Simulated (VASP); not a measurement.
# MnSb (F-43m) in VASP: single point with LDA+U

Aim: the single point of MnSb with LDA+U.

Everything below comes from runs of VASP 6.6.1. Logs are shortened: lines on timing, memory, paths and dates and some standing lists are left out, and cuts for length are marked.

## 1. Starting point

The structure is cubic, space group F-43m (No. 216). Conventional cell: a = 6.425 Å, b = 6.425 Å, c = 6.425 Å, α = 90.00°, β = 90.00°, γ = 90.00°. Around Mn (site symmetry -43m) lie 4 Sb at 2.78 Å. Sb (site symmetry -43m) has 4 Mn at 2.78 Å as nearest neighbours.

The cell was built by a generator and needn't be a form met in nature.

## 2. Single point, LDA+U, collinear spin, twin_end start

File INCAR:

```
  PREC = Accurate
  ENCUT = 520
  EDIFF = 1E-7
  ISMEAR = -1
  SIGMA = 0.08
  LREAL = False
  LASPH = True
  NELM = 150
  ALGO = Normal
  ISIF = 2
  LWAVE = False
  LCHARG = True
  ISPIN = 2
  MAGMOM = 4.7 4.7 -4.77 -0.3 -0.04 -0.04
  LORBIT = 11
  LMAXMIX = 4
  LDAU = True
  LDAUTYPE = 2
  LDAUL = 2 -1
  LDAUU = 2.8 0
  LDAUJ = 0 0
  LDAUPRINT = 1
  GGA = CA
  LVHAR = True
  NBANDS = 40
  KPAR = 4
```

File KPOINTS:

```
regular mesh
0
Gamma
  9 9 9
```

File POSCAR:

```
MnSb
1.0
    0.0000000000      3.2126631020      3.2126631020
    0.0000000000      3.2126631020     -3.2126631020
   -9.6379893060     -3.2126631020      0.0000000000
Mn Sb
3 3
Direct
    0.0000000000      0.0000000000      0.0000000000
    0.3333333330      0.3333333330      0.6666666670
    0.6666666670      0.6666666670      0.3333333330
    0.4166666670      0.9166666670      0.8333333330
    0.7500000000      0.2500000000      0.5000000000
    0.0833333330      0.5833333330      0.1666666670
```

Potentials or basis: VASP PAW LDA potentials, release 64 (Mn_pv, Sb).

Started as:

```
cat potpaw_LDA.64/Mn_pv/POTCAR potpaw_LDA.64/Sb/POTCAR > POTCAR
mpirun -np 4 vasp_std > vasp.out
```

OUTCAR:

```text
PREC = Accurate
   ENCUT = 520
   EDIFF = 1E-7
   ISMEAR = -1
   LREAL = False
   LASPH = True
   NELM = 150
   ISIF = 2
   ISPIN = 2
   LORBIT = 11
   GGA = CA

 ion  position               nearest neighbor table
   1  0.000  0.000  0.000-   6 2.78   4 2.78   6 2.78   4 2.78
   2  0.333  0.333  0.667-   4 2.78   4 2.78   5 2.78   5 2.78
   3  0.667  0.667  0.333-   6 2.78   5 2.78   6 2.78   5 2.78
   4  0.417  0.917  0.833-   2 2.78   1 2.78   2 2.78   1 2.78
   5  0.750  0.250  0.500-   2 2.78   3 2.78   3 2.78   2 2.78
   6  0.083  0.583  0.167-   3 2.78   3 2.78   1 2.78   1 2.78

  LATTYP: Found a body centered tetragonal cell.
 ALAT       =     4.5433917302
 C/A-ratio  =     4.2426406871

  Lattice vectors:

 A1 = (   9.6379893060,   0.0000000000,   3.2126631020)
 A2 = (   9.6379893060,   0.0000000000,  -3.2126631020)
 A3 = (  -9.6379893060,   3.2126631020,   0.0000000000)

Analysis of symmetry for initial positions (statically):
=====================================================================
 Subroutine PRICEL returns following result:

  LATTYP: Found a face centered cubic cell.
 ALAT       =     6.4253262008

  Lattice vectors:

 A1 = (   3.2126630988,  -0.0000000032,   3.2126631020)
 A2 = (   3.2126630988,   3.2126630988,   0.0000000000)
 A3 = (  -0.0000000096,   3.2126630924,   3.2126631020)

   3 primitive cells build up your supercell.

 Routine SETGRP: Setting up the symmetry group for a
 body centered tetragonal supercell.

 Subroutine GETGRP returns: Found  8 space group operations
 (whereof  8 operations were pure point group operations)
 out of a pool of 16 trial point group operations.

The static configuration has the point symmetry D_2d.

Analysis of symmetry for dynamics (positions and initial velocities):
=====================================================================
 Subroutine PRICEL returns following result:

  LATTYP: Found a face centered cubic cell.
 ALAT       =     6.4253262008

[... 273 lines left out ...]
  o =  0.9003  v =  0.0000  0.0000  0.0000  0.0000  0.0000  1.0000  0.0000  0.0000  0.0000  0.0000      0.0000  0.0000  0.0000  0.0000  0.0000  0.0000  0.0000  0.0000  0.0000  0.0000
  o =  0.9003  v =  0.0000  0.0000  0.0000  0.0000  0.0000  0.0000 -0.0000  0.0000  1.0000  0.0000      0.0000  0.0000  0.0000  0.0000  0.0000  0.0000  0.0000  0.0000  0.0000  0.0000
  o =  0.9102  v =  0.0000  0.0000  0.0000  0.0000  0.0000  0.0000  1.0000  0.0000  0.0000  0.0000      0.0000  0.0000  0.0000  0.0000  0.0000  0.0000  0.0000  0.0000  0.0000  0.0000
  o =  0.9200  v =  0.0000  0.0000  0.0000  0.0000  0.0000  0.0000  0.0000  0.5000  0.0000 -0.8660      0.0000  0.0000  0.0000  0.0000  0.0000  0.0000  0.0000  0.0000  0.0000  0.0000
  o =  0.9235  v =  0.0000  0.0000  0.0000  0.0000  0.0000  0.0000  0.0000 -0.8660  0.0000 -0.5000      0.0000  0.0000  0.0000  0.0000  0.0000  0.0000  0.0000  0.0000  0.0000  0.0000

 number of electron      53.9999979 magnetization       3.7400349

 Free energy of the ion-electron system (eV)
  ---------------------------------------------------
  ext. energy  EPLUGINS =         0.00000000
  ---------------------------------------------------
  free energy    TOTEN  =       -34.49586374 eV

  energy without entropy =      -34.38043896  energy(sigma->0) =      -34.43815135

 E-fermi :   2.8750     XC(G=0):  -8.7738

 val. band max:        2.8747609873   @ k =   0.0000   0.0000   0.4444
 cond. band min:       2.8776742869   @ k =   0.2222   0.1111   0.3333
 fundamental gap:      0.0029132996
 Fermi energy:         2.8750104560

 spin component 1

 k-point     1 :       0.0000    0.0000    0.0000
  band No.  band energies     occupation
      1     -47.0229      1.00000
      2     -47.0229      1.00000
      3     -47.0085      1.00000
      4     -47.0082      1.00000
      5     -46.9896      1.00000
      6     -46.9896      1.00000
[... 2009 lines left out ...]
     38       7.6697      0.00000
     39       7.7015      0.00000

 [... further k-points ...]

 [bands above 39 left out]

------------------------ aborting loop because EDIFF is reached ----------------------------------------

  FORCE on cell =-STRESS in cart. coord.  units (eV):
  Direction    XX          YY          ZZ          XY          YZ          ZX
  --------------------------------------------------------------------------------------
  -------------------------------------------------------------------------------------
  Total       -5.8201045     -6.0374962     -6.0374962      0.0000000     -0.0000000      0.0000000
  in kB      -46.8699574    -48.6206369    -48.6206369      0.0000000     -0.0000000      0.0000000
  external PRESSURE =     -48.0370771 kB  Pullay stress =       0.0000000 kB

 VOLUME and BASIS-vectors are now :
 -----------------------------------------------------------------------------
  energy-cutoff  :      520.00
  volume of cell :      198.95
      direct lattice vectors                 reciprocal lattice vectors
     0.000000000  3.212663102  3.212663102    -0.051878041  0.155634122  0.155634122
     0.000000000  3.212663102 -3.212663102    -0.051878041  0.155634122 -0.155634122
    -9.637989306 -3.212663102  0.000000000    -0.103756081  0.000000000  0.000000000

 POSITION                                       TOTAL-FORCE (eV/Angst)
 -----------------------------------------------------------------------------------
      0.00000      0.00000      0.00000        -0.022012      0.000000      0.000000
     -6.42533     -0.00000      0.00000         0.022012     -0.000000      0.000000
     -3.21266      3.21266      0.00000        -0.000000     -0.000000      0.000000
     -8.03166      1.60633     -1.60633        -0.000000     -0.000000      0.000000
     -4.81899      1.60633      1.60633        -0.198285      0.000000     -0.000000
     -1.60633      1.60633     -1.60633         0.198285     -0.000000     -0.000000
 -----------------------------------------------------------------------------------
    total drift:                               -0.000019     -0.000000     -0.000006

  FREE ENERGIE OF THE ION-ELECTRON SYSTEM (eV)
  ---------------------------------------------------
  free  energy   TOTEN  =       -34.4958637443 eV

  energy  without entropy=      -34.3804389601  energy(sigma->0) =      -34.43815135

 total charge

# of ion       s       p       d       tot
------------------------------------------
    1        0.314   6.164   4.870  11.348
    2        0.314   6.164   4.870  11.348
    3        0.314   6.171   4.856  11.341
    4        1.160   1.291   0.016   2.467
    5        1.154   1.301   0.017   2.472
    6        1.154   1.301   0.017   2.472
--------------------------------------------------
tot          4.410  22.392  14.646  41.448

 magnetization (x)

# of ion       s       p       d       tot
------------------------------------------
    1        0.042   0.017   4.168   4.227
    2        0.042   0.017   4.168   4.227
    3       -0.036  -0.031  -4.226  -4.293
    4       -0.001  -0.272   0.007  -0.266
    5       -0.001  -0.037  -0.000  -0.039
    6       -0.001  -0.037  -0.000  -0.039
--------------------------------------------------
tot          0.045  -0.344   4.116   3.818
```

OSZICAR:

```text
N       E                     dE             d eps       ncg     rms          rms(c)
DAV:   1     0.466116860535E+03    0.46612E+03   -0.27058E+04 14688   0.122E+03
DAV:   2    -0.456085308703E+01   -0.47068E+03   -0.45148E+03 12968   0.338E+02
DAV:   3    -0.352433544941E+02   -0.30683E+02   -0.29522E+02 14664   0.930E+01
DAV:   4    -0.361219513484E+02   -0.87860E+00   -0.87485E+00 13880   0.150E+01
DAV:   5    -0.361397919534E+02   -0.17841E-01   -0.17840E-01 15352   0.258E+00    0.171E+01
DAV:   6    -0.356636468885E+02    0.47615E+00   -0.36408E+01 13648   0.606E+01    0.245E+01
DAV:   7    -0.343290261939E+02    0.13346E+01   -0.10830E+01 12488   0.267E+01    0.859E+00
DAV:   8    -0.345095074087E+02   -0.18048E+00   -0.70966E-01 14456   0.474E+00    0.474E+00
DAV:   9    -0.344416748014E+02    0.67833E-01   -0.15182E-01 14680   0.307E+00    0.361E+00
DAV:  10    -0.344647242381E+02   -0.23049E-01   -0.43622E-02 14160   0.166E+00    0.187E+00
DAV:  11    -0.344937080189E+02   -0.28984E-01   -0.21470E-02 14720   0.104E+00    0.597E-01
DAV:  12    -0.344956191523E+02   -0.19111E-02   -0.34334E-03 14976   0.299E-01    0.250E-01
DAV:  13    -0.344956744356E+02   -0.55283E-04   -0.34812E-04 14624   0.144E-01    0.188E-01
DAV:  14    -0.344958502978E+02   -0.17586E-03   -0.14291E-04 14376   0.860E-02    0.746E-02
DAV:  15    -0.344958608027E+02   -0.10505E-04   -0.28945E-05 14064   0.325E-02    0.303E-02
DAV:  16    -0.344958636583E+02   -0.28555E-05   -0.61785E-06 14896   0.147E-02    0.581E-03
DAV:  17    -0.344958637443E+02   -0.85981E-07   -0.63675E-07 11648   0.445E-03
   1 F= -.34495864E+02 E0= -.34438151E+02  d E =-.115425E+00  mag=     3.7399
```

It took 3.8 min on 4 MPI ranks of AMD EPYC 9R45 (Zen 5), shared host; peak memory 0.84 GiB.

What came out:

```yaml
Free_energy: -34.4959 eV
Pressure: -4.8 GPa
Band_gap_on_the_k_mesh: none (metal or under the smearing width)
Net_moment: 3.74 μB per cell
Site_moments: Mn +4.23, -4.29; Sb -0.27, -0.04 μB
Valence_electrons_inside_the_program's_atomic_spheres: Mn 11.35, 11.34; Sb 2.47
```

Levels at points of the mesh, in eV from the Fermi level:
Spin up:
```tsv
k point	band 24	band 25	band 26	band 27	band 28	band 29	band 30	band 31	band 32	band 33
(0.00, 0.00, 0.00)	-1.61	-0.73	-0.73	-0.04	-0.04	0.72	0.98	0.98	1.80	2.11
```
Spin down:
| k point | band 21 | band 22 | band 23 | band 24 | band 25 | band 26 | band 27 | band 28 | band 29 | band 30 |
| --- | --- | --- | --- | --- | --- | --- | --- | --- | --- | --- |
| (0.00, 0.00, 0.00) | -0.81 | -0.72 | -0.72 | 0.06 | 0.47 | 0.47 | 1.54 | 1.76 | 1.97 | 2.03 |

Eigenvalues of the final occupation matrices:
| site | spin | trace | eigenvalues |
| --- | --- | --- | --- |
| site 1 d | 1 | 4.53 | 0.90 0.90 0.90 0.92 0.92 |
| site 1 d | 2 | 0.35 | 0.03 0.03 0.10 0.10 0.10 |
| site 2 d | 1 | 4.53 | 0.90 0.90 0.90 0.92 0.92 |
| site 2 d | 2 | 0.35 | 0.03 0.03 0.10 0.10 0.10 |
| site 3 d | 1 | 0.32 | 0.02 0.03 0.08 0.09 0.09 |
| site 3 d | 2 | 4.55 | 0.90 0.90 0.91 0.92 0.92 |

Caveat: the U is typed as a test and isn't derived for this compound.
